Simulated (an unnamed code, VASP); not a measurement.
# SnTeSe: VASP beside the unnamed code, part 2 of 2

Aim: how closely do two programs agree when they are given the same cell, functional and k mesh? The cell is taken from a series of runs on this material, whose earlier steps may have relaxed, scaled, displaced or heated it; both programs get it as it stands.

VASP 6.6.1 and the unnamed code.

So far: Starting point; VASP: zone-centre phonons, PBE.

## Step 3: unnamed code: zone-centre phonons, PBE

Level of this step: the unnamed code beside VASP: Kohn-Sham DFT, plane waves, PBE (unnamed code).

The unnamed code runs on its PAW soft_1 files.

The same cell, functional, mesh and smearing now go to the unnamed code, which takes its cutoff from its data sets.

input.yaml reads:

```yaml
crystal:
  lattice:
    - [3.9926122787, 0.0, 0.0]
    - [-1.9963061393, 3.4577036608, 0.0]
    - [0.0, 0.0, 30.0]
  atoms:
    - { symbol: Sn, position: [0.0, 0.0, 0.3352935155] }
    - { symbol: Se, position: [0.3333333333, 0.6666666667, 0.3873331726] }
    - { symbol: Te, position: [0.6666666667, 0.3333333333, 0.2740399784] }
  periodic: [true, true, false]
kpoints:
  mp_grid: { grid: [12, 12, 1] }
hamiltonian:
  xc: pbe
  pseudopotentials: { kind: paw, paw: { folder: soft_1 } }
scf:
  occupations: { method: methfessel_paxton, width: 0.2 }
output:
  eigenvalues: true
phonons:
  method: dfpt
```

Command:

```sh
dft run input.yaml --threads 8 --pin off --max-ram 16384MiB --backend cpu --events-out ev --progress --plain --runs-dir out
```

Numbers of over 12 decimals in the logs are rounded to 6 here.

Output:

```text
Engine: dft, x86_64-unknown-linux-gnu
Pseudopotentials: kind: paw
Pseudopotential: Sn, paw, valence charge 14, recommended cutoff 420 eV (normal), soft_1/Sn.paw
Pseudopotential: Se, paw, valence charge 16, recommended cutoff 420 eV (normal), soft_1/Se.paw
Pseudopotential: Te, paw, valence charge 16, recommended cutoff 420 eV (normal), soft_1/Te.paw
Functional definition: PBE
  parameter kappa = 0.804
  parameter beta = 0.066725
  exchange = pbe_x(kappa = kappa, mu = beta*pi^2/3)
  correlation = pbe_c(beta = beta)
Crystal: 3 atoms, lattice volume = 414.158 Å³
Basis set: ecut = 420 eV, 8177 PW (Γ), exchange–correlation on 54×54×432 points (8 copies of the dense FFT grid, shifted against one another)
Bands: 28, of which v1, the nominal top of the filled ones, is band 23 counted from 1 (22 counted from 0)
Symmetry: 6 space group operations
k-points: 43 of 144 (irreducible under 2 space group operations, time reversal used)
Non-local potential: Sn, projectors of the file, l = 0: 2, l = 1: 2, l = 2: 2, l = 3: 1
Non-local potential: Se, projectors of the file, l = 0: 2, l = 1: 2, l = 2: 3, l = 3: 1
Non-local potential: Te, projectors of the file, l = 0: 2, l = 1: 2, l = 2: 2, l = 3: 1
PAW form: soft (Blöchl's): semilocal exchange-correlation on the pseudo side does not see the compensation charge
PAW one-centre angular grid: Sn, 590 points (default); XC on 64 Gauss nodes
PAW one-centre angular grid: Se, 590 points (default); XC on 64 Gauss nodes
PAW one-centre angular grid: Te, 590 points (default); XC on 64 Gauss nodes
Initial density: superposition of atomic densities (neutral atoms: chi_scale 0, normalization atom)
Initial wavefunctions: pseudopotential atomic-orbital guess
Functional: x = pbe(κ = 0.804, μ = 0.219515), c = pbe(β = 0.066725)
iter 1 solved again at ethr=1.88e-3 eV; its pass at ethr=3.10e-3 eV (dr2=8.65e-1 eV) is discarded
SCF iter   1: F=—  HF=-18474.145228 eV  |F-HF|=—  |Δ(HF+E_count)|=         —  Δρ=1.10e-2  dr2=8.78e-1  ethr=1.88e-3  ⟨swp⟩=1.1  Hψ=9569  notcnv=0
preconditioner: auto → LDOS  [metal: Δε(μ)=0.102 eV  Ē_g=8.986 eV  σ=0.200 eV  W_gap=0.38  n_scr=48 (ndim 8)  ℏωp=7.3 eV  f_vac=0.753  D(μ)=1.04/eV (n_scr^D=6)  β→1.0]
SCF iter   2: F=—  HF=-18474.057016 eV  |F-HF|=—  |Δ(HF+E_count)|=   8.82e-2  S|Δr|=    0.00e0  Δρ=6.38e-3  dr2=7.44e-1  ethr=1.88e-3  ⟨swp⟩=4.0  Hψ=3107  notcnv=0  defer=9
SCF iter   3: F=—  HF=-18473.959914 eV  |F-HF|=—  |Δ(HF+E_count)|=   9.71e-2  S|Δr|=    0.00e0  Δρ=1.31e-3  dr2=2.56e-2  ethr=1.62e-3  ⟨swp⟩=2.7  Hψ=2107  notcnv=0  defer=9
SCF iter   4: F=—  HF=-18473.957145 eV  |F-HF|=—  |Δ(HF+E_count)|=   2.77e-3  S|Δr|=    0.00e0  Δρ=4.70e-4  dr2=2.87e-3  ethr=5.57e-5  ⟨swp⟩=3.4  Hψ=2458  notcnv=0  defer=9
SCF iter   5: F=—  HF=-18473.956744 eV  |F-HF|=—  |Δ(HF+E_count)|=   4.01e-4  S|Δr|=    0.00e0  Δρ=1.15e-4  dr2=1.42e-4  ethr=6.23e-6  ⟨swp⟩=3.1  Hψ=1966  notcnv=0  defer=9
SCF iter   6: F=—  HF=-18473.956779 eV  |F-HF|=—  |Δ(HF+E_count)|=   3.45e-5  S|Δr|=    0.00e0  Δρ=3.43e-5  dr2=8.73e-6  ethr=3.09e-7  ⟨swp⟩=2.7  Hψ=2414  notcnv=0  defer=9
SCF iter   7: F=—  HF=-18473.956781 eV  |F-HF|=—  |Δ(HF+E_count)|=   2.21e-6  S|Δr|=    0.00e0  Δρ=1.04e-5  dr2=4.91e-7  ethr=1.90e-8  ⟨swp⟩=3.9  Hψ=2636  notcnv=0  defer=9
SCF iter   8: F=—  HF=-18473.956830 eV  |F-HF|=—  |Δ(HF+E_count)|=   4.93e-5  S|Δr|=    0.00e0  Δρ=2.47e-6  dr2=3.17e-8  ethr=1.07e-9  ⟨swp⟩=3.9  Hψ=2370  notcnv=0  defer=9
SCF iter   9: F=—  HF=-18473.956830 eV  |F-HF|=—  |Δ(HF+E_count)|=   5.48e-8  S|Δr|=    0.00e0  Δρ=8.12e-7  dr2=2.46e-9  ethr=6.89e-11  ⟨swp⟩=2.9  Hψ=2403  notcnv=0  defer=9
SCF iter  10: F=—  HF=-18473.956830 eV  |F-HF|=—  |Δ(HF+E_count)|=   3.21e-8  S|Δr|=    0.00e0  Δρ=2.40e-7  dr2=1.48e-10  ethr=5.36e-12  ⟨swp⟩=3.1  Hψ=2492  notcnv=0  defer=9
SCF iter  11: F=—  HF=-18473.956830 eV  |F-HF|=—  |Δ(HF+E_count)|=   6.75e-9  S|Δr|=    0.00e0  Δρ=4.71e-8  dr2=1.30e-11  ethr=1.00e-12  ⟨swp⟩=2.8  Hψ=1942  notcnv=0  defer=9
SCF iter  12: F=-18473.956830 eV  HF=-18473.956830 eV  |F-HF|=1.09e-11  |Δ(HF+E_count)|=  5.31e-10  S|Δr|=    0.00e0  Δρ=1.10e-8  dr2=7.59e-13  ethr=1.00e-12  ⟨swp⟩=15.2  Hψ=7899  notcnv=0
SCF 1 converged in 12 iterations: F = -18473.956830 eV  dr2 = 7.59e-13
  greatest PAW one-centre occupation: 1.000 electrons in one spin orbital (limit 2), on the Se atom at site 1 (counted from 0), in its partial waves of l = 2
DFPT response loops at Γ: preconditioner auto → none (partly filled bands, converged f_vac=0.758); β = 0.50; Broyden in place of MSR1
SCF converged after 12 iterations
Stability not checked: this state was not tested for a lower state beside it, because cold or Methfessel-Paxton smearing, or corrected tetrahedra, fill the levels in a way that the test cannot read (fill_not_monotonic; see scf.lower_state_search)
Free energy (F): -18473.956830 eV
Harris-Foulkes:  -18473.956830 eV  (|F-HF|=1.09e-11)
Internal energy: -18473.955526 eV  (E = F + TS)
E sigma→0 (E₀):  -18473.956504 eV
Entropy (-TS):   -0.001305 eV (-0.435 meV/atom)
Fermi energy:    -5.224616 eV
--- Per-component energies (eV) ---
  E_band       = -1374.598721
  E_kinetic    = 449.234633
  E_local      = -85494.183335  (includes V_loc(G=0)·N_el)
  E_nonlocal   = -143.383033
  E_hartree    = 42497.141864
  E_xc         = -331.670534
  E_vxc        = -270.257261  (∫ρ·V_xc dr)
  E_paw        = -11172.432202  (= ΣΔE_a)
  E_vpaw       = -910.293509  (= ΣTr[D̂ρ^β])
  E_aug_tail   = 0.000017  (compensation charges beyond the density's cutoff)
  E_ewald      = 35721.337064
  E_smearing   = -0.001305  (= −TS)
  E_closure    = 0.000000  (closes the sum)
  Σ components = -18473.956830   (vs F -18473.956830, Δ=0.00e0)
--- Band table (eV; the first three rows and the last of 43) ---
  k-point 0: bands = [... 19 lower, -6.4044, -6.4044, -5.1586, -5.1586, -4.5778, -2.5187, -1.6573, -1.6573, ... 1 higher]
  k-point 1: bands = [... 19 lower, -6.8320, -6.5373, -5.6974, -5.2010, -4.1836, -2.2080, -1.6779 (-1.6779°), -1.5073, ... 1 higher]
  k-point 2: bands = [... 19 lower, -6.8519, -6.8461, -6.5043, -5.3257, -3.9236, -2.2390, -1.1617 (-1.1617°), -1.0167, ... 1 higher]
  k-point 42: bands = [... 19 lower, -8.8066, -8.0078, -6.8850, -6.1697, -4.2789, -1.5584, -0.7184, -0.2318, ... 1 higher]
  ° read free of the cell's end (the report's vacuum.weakly_bound_levels)
--- Phonons (Γ-DFPT): 6 representative perturbations + reference, on 43 of 144 k-points (Σ response iterations 23) ---
  k mesh reduced under 2 symmetry operations, with k and −k counted as one. Each operation leaves every solved perturbation unchanged. A smaller set is not used because it would not reduce the number of displacements times k-points to solve
  ASR residual: 1.181e-4 → 0.000e0 eV/Å²; symmetrization residual: 2.840e-5 eV/Å²
  ASR residual per site (eV/Å²): 1.18e-4 4.63e-5 3.72e-5
  Γ frequencies (cm⁻¹): 0.00 0.00 0.00 77.27 77.27 115.26 115.26 130.45 207.46
  non-analytic LO–TO correction: not included (Born effective charges unavailable; polar crystals: no LO–TO splitting at Γ)
```

Wall time 40 s (8 threads of AMD EPYC 7B13 (Zen 3), shared host); peak memory 2.3 GiB.

## Step 4: Differences

Known differences besides the potentials themselves: the unnamed code cuts the interaction across the vacuum, VASP repeats the sheet without a dipole correction; the data sets hold 46 valence electrons in the unnamed code (on its PAW soft_1 files) and 26 in VASP; the cutoff is 420 eV in the unnamed code and 500 eV in VASP. Total energies have different zeros and are not compared.

Both answers:

```csv
quantity,unnamed code,VASP,difference
optical mode 1 to 2 (cm⁻¹),77.3,77.4,-0.22 %
optical mode 3 to 4 (cm⁻¹),115.3,115.0,+0.20 %
optical mode 5 (cm⁻¹),130.4,130.9,-0.34 %
optical mode 6 (cm⁻¹),207.5,208.0,-0.25 %
```

Modes are paired by rising frequency, not by their patterns, so a pair may set unlike modes beside each other; they are those without the splitting of longitudinal modes. Where the cell holds vacuum, a pressure given here is an average over it and none of the material.

## Step 5: What came out

```yaml
r_m_s_difference_of_the_optical_zone_centre_modes_each_program_s_sorted_by_frequency_zone_centre_phonons_pbe: 0.33 cm⁻¹
```

What this shows: The r.m.s. difference of the optical zone-centre modes, each program's sorted by frequency is 0.33 cm⁻¹ (zone-centre phonons, PBE). The data sets hold unlike numbers of valence electrons (46 in the unnamed code and 26 in VASP), so part of the differences may come from the potentials. How closely two codes agree says nothing of how well the functional describes the real material.

[Lines on the potential files, build, host, timing and source positions are cut from VASP's logs without a mark.]

[Logs are printed without paths, hosts, clocks, repeated set-up lines and the standing remarks that a program may print on its own settings, such as how far it seeks lower states.]

[Hosts, paths, dates, database ids (printed as entryN), source tags and the programs' standing remarks are cut or masked in the printed files.]

[VASP runs that did not converge can be left out without a line of their own.]
